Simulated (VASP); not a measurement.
# Si5I in VASP: relaxation of the atoms with PBE+D3(BJ)

Aim: the relaxation of the atoms of Si5I with PBE+D3(BJ).

Everything below comes from runs of VASP 6.6.1. Logs are shortened: lines on timing, memory, paths and dates and some standing lists are left out, and cuts for length are marked.

## Step 1: The structure

The cell holds a slab with vacuum, 12 atoms: a = 3.832 Å, b = 3.832 Å, c = 32.219 Å, α = 90.00°, β = 90.00°, γ = 120.00°.

The cell was built by a generator and needn't be a form met in nature.

## Step 2: Relaxation of the atoms, PBE+D3(BJ)

Contents of INCAR:

```
PREC = Accurate ; ENCUT = 520
EDIFF = 1E-6 ; ISMEAR = 0
SIGMA = 0.03 ; LREAL = F
LASPH = T ; NELM = 120
ALGO = Normal ; ISIF = 2
LWAVE = F ; LCHARG = F
LDIPOL = T ; IDIPOL = 3
DIPOL = 0.5 0.5 0.500 ; GGA = PE
IVDW = 12 ; IBRION = 2
NSW = 90 ; EDIFFG = -0.01
KPAR = 4
```

Contents of KPOINTS:

```
Automatic mesh
0
Gamma
  8 8 1
```

Contents of POSCAR:

```
Si5I
1.0
    3.8324339100      0.0000000000      0.0000000000
   -1.9162169100      3.3189851700      0.0000000000
    0.0000000000      0.0000000000     32.2189309200
Si I
10 2
Direct
    0.0000000000      0.0000000000      0.2936162000
    0.6666670000      0.3333330000      0.3178968300
    0.6666670000      0.3333330000      0.3907387100
    0.3333330000      0.6666670000      0.4150193400
    0.3333330000      0.6666670000      0.4878612300
    0.0000000000      0.0000000000      0.5121418600
    0.0000000000      0.0000000000      0.5849806600
    0.6666670000      0.3333330000      0.6092612900
    0.6666670000      0.3333330000      0.6821031700
    0.3333330000      0.6666670000      0.7063838000
    0.3333330000      0.6666670000      0.7827364300
    0.0000000000      0.0000000000      0.2172635700
```

Potentials or basis: VASP PAW PBE potentials, release 64 (Si, I).

Launch:

```console
> cat potpaw_PBE.64/Si/POTCAR potpaw_PBE.64/I/POTCAR > POTCAR
> mpirun -np 4 vasp_std > vasp.out
```

OUTCAR:

```text
PREC = Accurate
   ENCUT = 520
   EDIFF = 1E-6
   ISMEAR = 0
   LREAL = F
   LASPH = T
   NELM = 120
   ISIF = 2
   GGA = PE
   IVDW = 12
   IBRION = 2
   NSW = 90
   EDIFFG = -0.01
 IVDW          = 12

 ion  position               nearest neighbor table
   1  0.000  0.000  0.294-   2 2.35   2 2.35   2 2.35  12 2.46
   2  0.667  0.333  0.318-   1 2.35   1 2.35   1 2.35   3 2.35
   3  0.667  0.333  0.391-   4 2.35   4 2.35   4 2.35   2 2.35
   4  0.333  0.667  0.415-   3 2.35   3 2.35   3 2.35   5 2.35
   5  0.333  0.667  0.488-   6 2.35   6 2.35   6 2.35   4 2.35
   6  0.000  0.000  0.512-   7 2.35   5 2.35   5 2.35   5 2.35
   7  0.000  0.000  0.585-   6 2.35   8 2.35   8 2.35   8 2.35
   8  0.667  0.333  0.609-   7 2.35   7 2.35   7 2.35   9 2.35
   9  0.667  0.333  0.682-  10 2.35  10 2.35  10 2.35   8 2.35
  10  0.333  0.667  0.706-   9 2.35   9 2.35   9 2.35  11 2.46
  11  0.333  0.667  0.783-  10 2.46
  12  0.000  0.000  0.217-   1 2.46

  LATTYP: Found a hexagonal cell.
 ALAT       =     3.8324339100
 C/A-ratio  =     8.4069110327

  Lattice vectors:

 A1 = (   3.8324339100,   0.0000000000,   0.0000000000)
 A2 = (  -1.9162169100,   3.3189851700,   0.0000000000)
 A3 = (   0.0000000000,   0.0000000000,  32.2189309200)

Analysis of symmetry for initial positions (statically):
=====================================================================
 Subroutine PRICEL returns:
 Original cell was already a primitive cell.

 Routine SETGRP: Setting up the symmetry group for a
 hexagonal supercell.

 Subroutine GETGRP returns: Found 12 space group operations
 (whereof  6 operations were pure point group operations)
 out of a pool of 24 trial point group operations.

The static configuration has the point symmetry C_3v.
 The point group associated with its full space group is D_3d.

Analysis of symmetry for dynamics (positions and initial velocities):
=====================================================================
 Subroutine PRICEL returns:
 Original cell was already a primitive cell.

 Routine SETGRP: Setting up the symmetry group for a
 hexagonal supercell.

 Subroutine GETGRP returns: Found 12 space group operations
 (whereof  6 operations were pure point group operations)
 out of a pool of 24 trial point group operations.

The dynamic configuration has the point symmetry C_3v.
 The point group associated with its full space group is D_3d.

 Subroutine INISYM returns: Found 12 space group operations
 (whereof  6 operations are pure point group operations),
 and found     1 'primitive' translations

----------------------------------------------------------------------------------------

                                     Primitive cell

  volume of cell :     409.8181

  direct lattice vectors                    reciprocal lattice vectors
     3.832433910  0.000000000  0.000000000     0.260930788  0.150648455  0.000000000
    -1.916216910  3.318985170  0.000000000     0.000000000  0.301296917  0.000000000
     0.000000000  0.000000000 32.218930920     0.000000000  0.000000000  0.031037653

  length of vectors
     3.832433910  3.832433927 32.218930920     0.301296919  0.301296917  0.031037653

  position of ions in fractional coordinates (direct lattice)
     0.000000000  0.000000000  0.293616200
     0.666667000  0.333333000  0.317896830
     0.666667000  0.333333000  0.390738710
     0.333333000  0.666667000  0.415019340
     0.333333000  0.666667000  0.487861230
     0.000000000  0.000000000  0.512141860
     0.000000000  0.000000000  0.584980660
     0.666667000  0.333333000  0.609261290
     0.666667000  0.333333000  0.682103170
     0.333333000  0.666667000  0.706383800
     0.333333000  0.666667000  0.782736430
     0.000000000  0.000000000  0.217263570

  ion indices of the primitive-cell ions
   primitive index   ion index
                 1           1
                 2           2
                 3           3
                 4           4
                 5           5
                 6           6
                 7           7
                 8           8
                 9           9
                10          10
                11          11
                12          12

----------------------------------------------------------------------------------------

 KPOINTS: Automatic mesh

Automatic generation of k-mesh.
 Grid dimensions read from file:
 generate k-points for:    8    8    1

 Generating k-lattice:

  Cartesian coordinates                     Fractional coordinates (reciprocal lattice)
     0.032616348  0.018831057  0.000000000     0.125000000  0.000000000  0.000000000
     0.000000000  0.037662115  0.000000000     0.000000000  0.125000000  0.000000000
     0.000000000  0.000000000  0.031037653     0.000000000  0.000000000  1.000000000

  Length of vectors
     0.037662115  0.037662115  0.031037653

  Shift w.r.t. Gamma in fractional coordinates (k-lattice)
     0.000000000  0.000000000  0.000000000

 Subroutine IBZKPT returns following result:
 ===========================================

 Found     10 irreducible k-points:

 Following reciprocal coordinates:
            Coordinates               Weight
  0.000000  0.000000  0.000000      1.000000
  0.125000 -0.000000  0.000000      6.000000
  0.250000 -0.000000  0.000000      6.000000
  0.375000 -0.000000  0.000000      6.000000
  0.500000 -0.000000  0.000000      3.000000
  0.125000  0.125000  0.000000      6.000000
  0.250000  0.125000  0.000000     12.000000
  0.375000  0.125000  0.000000     12.000000
  0.250000  0.250000  0.000000      6.000000
  0.375000  0.250000  0.000000      6.000000
   k-points           NKPTS =     10   k-points in BZ     NKDIM =     10   number of bands    NBANDS=     34
   number of dos      NEDOS =    301   number of ions     NIONS =     12
   total plane-waves  NPLWV = 216000
   dimension x,y,z NGX =    30 NGY =   30 NGZ =  240
   dimension x,y,z NGXF=    60 NGYF=   60 NGZF=  480
   ions per type =              10   2
   NGX,Y,Z   is equivalent  to a cutoff of  13.01, 13.01, 12.38 a.u.
   NGXF,Y,Z  is equivalent  to a cutoff of  26.03, 26.03, 24.77 a.u.
 SYSTEM =  unknown system
   PREC   = accura    normal or accurate (medium, high low for compatibility)
   ISTART =      0    job   : 0-new  1-cont  2-samecut
   ICHARG =      2    charge: 1-file 2-atom 10-const
   ISPIN  =      1    spin polarized calculation?
   LNONCOLLINEAR =      F non collinear calculations
   LSORBIT =      F    spin-orbit coupling
   LASPH  =      T    aspherical Exc in radial PAW
   ENCUT  =  520.0 eV  38.22 Ry    6.18 a.u.   7.13  7.13 59.91*2*pi/ulx,y,z
   NELM   =    120;   NELMIN=  2; NELMDL= -5     # of ELM steps
   EDIFF  = 0.1E-05   stopping-criterion for ELM
   LREAL  =      F    real-space projection
   EDIFFG = -.1E-01   stopping-criterion for IOM
   NSW    =     90    number of steps for IOM
   IBRION =      2    ionic relax: 0-MD 1-quasi-New 2-CG
   NFREE  =      1    steps in history (QN), initial steepest desc. (CG)
   ISIF   =      2    stress and relaxation
   ISYM   =      2    0-nonsym 1-usesym 2-fastsym
   POTIM  = 0.5000    time-step for ionic-motion
   TEBEG  =    0.0;   TEEND  =   0.0 temperature during run
   PSTRESS=    0.0 pullay stress
   NELECT =      54.0000    total number of electrons
   NUPDOWN=      -1.0000    fix difference up-down
   EMIN   =  10.00;   EMAX   =-10.00  energy-range for DOS
   EFERMI =   0.00;   METHOD = LEGACY
   ISMEAR =     0;   SIGMA  =   0.03  broadening in eV -4-tet -1-fermi 0-gaus
   EFERMI_NEDOS =   21; number of points for ismear=-14 and -15
   IALGO  =     38    algorithm
   IMIX   =      4    mixing-type and parameters
     AMIX     =   0.40;   BMIX     =  1.00
     AMIX_MAG =   1.60;   BMIX_MAG =  1.00
  volume/ion in A,a.u.               =      34.15       230.47
  Fermi-wavevector in a.u.,A,eV,Ry     =   0.833059  1.574253  9.442268  0.693987
  Thomas-Fermi vector in A             =   1.946219
   LORBIT       =      0    0 simple, 1 ext, 2 COOP (PROOUT), +10 PAW based schemes
   GGA     = PE    functional components
   LHFCALC =     F    Hartree Fock is set to
   AEXX    =    0.0000 exact exchange contribution
   IVDW    =    12    specifies the selected vdW correction
   LEPSILON=     F    determine dielectric tensor
   LRPA    =     F    only Hartree local field effects (RPA)
 conjugate gradient relaxation of ions
 non-spin polarized calculation
 Gauss-broadening in eV      SIGMA  =   0.03
  energy-cutoff  :      520.00
  volume of cell :      409.82
 maximum number of plane-waves:     11088
 NGX is ok and might be reduce to    30
   NGX = 15   NGY = 15   NGZ =119

--------------------------------------- Ionic step        1  -------------------------------------------

 number of electron      54.0000001 magnetization

 Free energy of the ion-electron system (eV)
  ---------------------------------------------------
  ext. energy  EPLUGINS =         0.00000000
  ---------------------------------------------------
  free energy    TOTEN  =       -57.51072363 eV

  energy without entropy =      -57.51072363  energy(sigma->0) =      -57.51072363

------------------------ aborting loop because EDIFF is reached ----------------------------------------

 Edisp (eV)   -3.59959

 E8    (eV) :    -1.5347

  FORCE on cell =-STRESS in cart. coord.  units (eV):
  Direction    XX          YY          ZZ          XY          YZ          ZX
  --------------------------------------------------------------------------------------
  -------------------------------------------------------------------------------------
  Total       3.26692     3.26692    -0.82060     0.00000     0.00000    -0.00000
  in kB      12.77198    12.77198    -3.20812     0.00000     0.00000    -0.00000
  external pressure =        7.45 kB  Pullay stress =        0.00 kB
[... 331 lines left out ...]
  energy  without entropy=      -61.1132750216  energy(sigma->0) =      -61.11327502

--------------------------------------- Ionic step        8  -------------------------------------------

 number of electron      53.9999999 magnetization

 dipolmoment           0.000000      0.000000     -0.000421 electrons x Angstroem

 Free energy of the ion-electron system (eV)
  ---------------------------------------------------
  ext. energy  EPLUGINS =         0.00000000
  ---------------------------------------------------
  free energy    TOTEN  =       -57.51011278 eV

  energy without entropy =      -57.51011278  energy(sigma->0) =      -57.51011278

 E-fermi :   2.5328     XC(G=0):  -6.4170

 val. band max:        2.3998232723   @ k =   0.0000   0.0000   0.0000
 cond. band min:       2.7127264149   @ k =   0.5000  -0.0000   0.0000
 fundamental gap:      0.3129031427
 Fermi energy:         2.5328454606

 k-point     1 :       0.0000    0.0000    0.0000
  band No.  band energies     occupation
      1     -11.1134      2.00000
      2     -11.1074      2.00000
      3      -9.9283      2.00000
      4      -9.5489      2.00000
      5      -8.9907      2.00000
      6      -8.3690      2.00000
[... 359 lines left out ...]
     33       5.2614      0.00000
     34       5.7159      0.00000

------------------------ aborting loop because EDIFF is reached ----------------------------------------

 vacuum level on the upper side and lower side of the slab       (xc-potential included)        -0.012        -0.006

 Edisp (eV)   -3.60321

 E8    (eV) :    -1.5364

  FORCE on cell =-STRESS in cart. coord.  units (eV):
  Direction    XX          YY          ZZ          XY          YZ          ZX
  --------------------------------------------------------------------------------------
  -------------------------------------------------------------------------------------
  Total       3.39338     3.39338    -0.32180     0.00000    -0.00000    -0.00000
  in kB      13.26638    13.26638    -1.25806     0.00000    -0.00000    -0.00000
  external pressure =        8.42 kB  Pullay stress =        0.00 kB
[... 27 lines left out ...]
  FREE ENERGIE OF THE ION-ELECTRON SYSTEM (eV)
  ---------------------------------------------------
  free  energy   TOTEN  =       -61.1133181504 eV

  energy  without entropy=      -61.1133181504  energy(sigma->0) =      -61.11331815

 reached required accuracy - stopping structural energy minimisation

 vacuum level on the upper side and lower side of the slab         6.803         6.809
```

Run time: 3.7 min. Hardware: 4 MPI ranks of Intel Xeon Platinum 8488C (Sapphire Rapids), shared host; peak memory 0.61 GiB.

Results:

- Free energy: -61.1133 eV
- Energy gained by relaxing: 0.3 meV/atom
- Ionic steps: 8
- Largest force after relaxing: 0.006 eV/Å
- Band gap on the k mesh: 0.31 eV, indirect (least direct gap 1.12 eV)
- Dispersion energy per atom: -0.300 eV

Forces on the atoms (eV/Å):
```
Si   0.000  0.000  0.005
Si   0.000  0.000  0.005
Si   0.000  0.000  0.005
Si   0.000  0.000  0.006
Si   0.000  0.000  0.004
Si   0.000  0.000 -0.004
Si   0.000  0.000 -0.006
Si   0.000  0.000 -0.005
Si   0.000  0.000 -0.005
Si   0.000  0.000 -0.005
I    0.000  0.000 -0.003
I    0.000  0.000  0.003
```

Step by step:
| step | energy change (eV) | largest force (eV/Å) | pressure (GPa) |
| --- | --- | --- | --- |
| 1 | 0.0000 | 0.1409 | 0.74 |
| 2 | -0.0021 | 0.0529 | 0.78 |
| 3 | -0.0023 | 0.0684 | 0.80 |
| 4 | -0.0027 | 0.0217 | 0.82 |
| 5 | -0.0028 | 0.0328 | 0.83 |
| 6 | -0.0029 | 0.0128 | 0.83 |
| 7 | -0.0030 | 0.0164 | 0.83 |
| 8 | -0.0030 | 0.0058 | 0.84 |

Final structure:
```
Si I
1.0
     3.83243    0.00000    0.00000
    -1.91622    3.31899    0.00000
     0.00000    0.00000   32.21893
Si I
10 2
Direct
  0.00000 0.00000 0.29383
  0.66667 0.33333 0.31762
  0.66667 0.33333 0.39055
  0.33333 0.66667 0.41491
  0.33333 0.66667 0.48782
  0.00000 0.00000 0.51218
  0.00000 0.00000 0.58509
  0.66667 0.33333 0.60945
  0.66667 0.33333 0.68238
  0.33333 0.66667 0.70617
  0.33333 0.66667 0.78229
  0.00000 0.00000 0.21771
```

Levels at points of the mesh, in eV from the valence-band top:
| k point | band 23 | band 24 | band 25 | band 26 | band 27 | band 28 | band 29 | band 30 | band 31 | band 32 |
| --- | --- | --- | --- | --- | --- | --- | --- | --- | --- | --- |
| (0.00, 0.00, 0.00) | -0.72 | -0.03 | -0.03 | 0.00 | 0.00 | 1.13 | 1.28 | 1.46 | 1.78 | 1.84 |
| (0.50, 0.00, 0.00) | -2.38 | -2.08 | -1.93 | -0.91 | -0.89 | 0.31 | 0.56 | 0.68 | 1.00 | 1.19 |

Caveat: spin-orbit coupling is left out, which moves the levels of the heavy elements.
